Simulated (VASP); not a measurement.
Output of a VASP run:

**OSZICAR**
```
       N       E                     dE             d eps       ncg     rms          rms(c)
DAV:   1     0.106736618170E+03    0.10674E+03   -0.73454E+03  5304   0.117E+03
DAV:   2    -0.281518369387E+02   -0.13489E+03   -0.13037E+03  5556   0.395E+02
DAV:   3    -0.307337158127E+02   -0.25819E+01   -0.25617E+01  6618   0.616E+01
DAV:   4    -0.307497709149E+02   -0.16055E-01   -0.16012E-01  5744   0.499E+00
DAV:   5    -0.307498764993E+02   -0.10558E-03   -0.10556E-03  5934   0.382E-01    0.160E+01
DAV:   6    -0.249389099888E+02    0.58110E+01   -0.66564E+00  5598   0.348E+01    0.156E+00
DAV:   7    -0.254419827355E+02   -0.50307E+00   -0.46626E-01  5460   0.840E+00    0.219E+00
DAV:   8    -0.254380596640E+02    0.39231E-02   -0.42931E-02  5778   0.296E+00    0.818E-01
DAV:   9    -0.254404626537E+02   -0.24030E-02   -0.45509E-02  5676   0.270E+00    0.556E-01
DAV:  10    -0.254397168095E+02    0.74584E-03   -0.17959E-03  5694   0.567E-01    0.386E-01
DAV:  11    -0.254397927024E+02   -0.75893E-04   -0.55734E-03  5634   0.972E-01    0.297E-02
DAV:  12    -0.254396935554E+02    0.99147E-04   -0.50362E-04  5718   0.196E-01    0.379E-02
DAV:  13    -0.254397744794E+02   -0.80924E-04   -0.19043E-05  5694   0.505E-02    0.219E-02
DAV:  14    -0.254398939623E+02   -0.11948E-03   -0.71119E-05  5694   0.733E-02    0.227E-03
DAV:  15    -0.254398959976E+02   -0.20353E-05   -0.10364E-06  5130   0.868E-03    0.845E-04
DAV:  16    -0.254398949991E+02    0.99853E-06   -0.41912E-08  2880   0.249E-03
   1 F= -.25439895E+02 E0= -.25439271E+02  d E =-.124762E-02  mag=     0.0000    -0.0000    -0.0000
       N       E                     dE             ncg
```

**OUTCAR**
```
------------------------ aborting loop because EDIFF is reached ----------------------------------------
  FORCE on cell =-STRESS in cart. coord.  units (eV):
  Direction    XX          YY          ZZ          XY          YZ          ZX
  --------------------------------------------------------------------------------------
  Total        0.0233044      0.0233044      0.0233044      0.0000000      0.0000000      0.0000000
  in kB        2.7496920      2.7496920      2.7496920      0.0000000      0.0000000      0.0000000
  external PRESSURE =       2.7496920 kB  Pullay stress =       0.0000000 kB
  volume of cell :       13.58
      direct lattice vectors                 reciprocal lattice vectors
     0.000000000  1.893555827  1.893555827    -0.264053477  0.264053477  0.264053477
     1.893555827  0.000000000  1.893555827     0.264053477 -0.264053477  0.264053477
     1.893555827  1.893555827  0.000000000     0.264053477  0.264053477 -0.264053477
 POSITION                                       TOTAL-FORCE (eV/Angst)
 -----------------------------------------------------------------------------------
      0.00000      0.00000      0.00000         0.000000      0.000000      0.000000
 -----------------------------------------------------------------------------------
    total drift:                                0.000000      0.000000      0.000000
  FREE ENERGIE OF THE ION-ELECTRON SYSTEM (eV)
  ---------------------------------------------------
  free  energy   TOTEN  =       -25.4398949991 eV

  energy  without entropy=      -25.4386473793  energy(sigma->0) =      -25.43927119

 Ion:    1  E_soc:     -0.2584822
```
(Selected blocks of OUTCAR.)

**POSCAR**
```
Ru
1
   -0.0000000000     1.8935558274     1.8935558274
    1.8935558274     0.0000000000     1.8935558274
    1.8935558274     1.8935558274    -0.0000000000
Ru
1
Direct
  0.0000000000   0.0000000000   0.0000000000
```

### Question
Reconstruct the remaining input files.

### Answer
One answer among several that fit: the input of the run itself, r2SCAN meta-GGA with spin-orbit coupling, plane waves, VASP's PBE PAW potentials (set 64).

INCAR:
```
SYSTEM = Ru
PREC = Accurate
ENCUT = 400
EDIFF = 1E-6
NELM = 100
ALGO = Normal
LREAL = .FALSE.
LASPH = .TRUE.
ISMEAR = 0
SIGMA = 0.05
METAGGA = R2SCAN
LMIXTAU = .TRUE.
LMAXMIX = 4
LWAVE = .FALSE.
LCHARG = .FALSE.
LSORBIT = .TRUE.
MAGMOM = 0 0 0
GGA_COMPAT = .FALSE.
```

KPOINTS:
```
Automatic mesh
0
Gamma
15 15 15
0 0 0
```

### KPOINTS_OPT
```
k-points along high-symmetry lines
8
Line-mode
Reciprocal
  0.000000   0.000000   0.000000 ! GAMMA
  0.500000   0.000000   0.500000 ! X

  0.500000   0.000000   0.500000 ! X
  0.625000   0.250000   0.625000 ! U

  0.375000   0.375000   0.750000 ! K
  0.000000   0.000000   0.000000 ! GAMMA

  0.000000   0.000000   0.000000 ! GAMMA
  0.500000   0.500000   0.500000 ! L

  0.500000   0.500000   0.500000 ! L
  0.500000   0.250000   0.750000 ! W

  0.500000   0.250000   0.750000 ! W
  0.500000   0.000000   0.500000 ! X
```

POTCAR, in this order: Ru_pv (PBE.64 set). Program: vasp_ncl.

The structure comes from a computed database's Ru entry (Fm-3m); how it stands against other phases isn't given here. It was relaxed first.
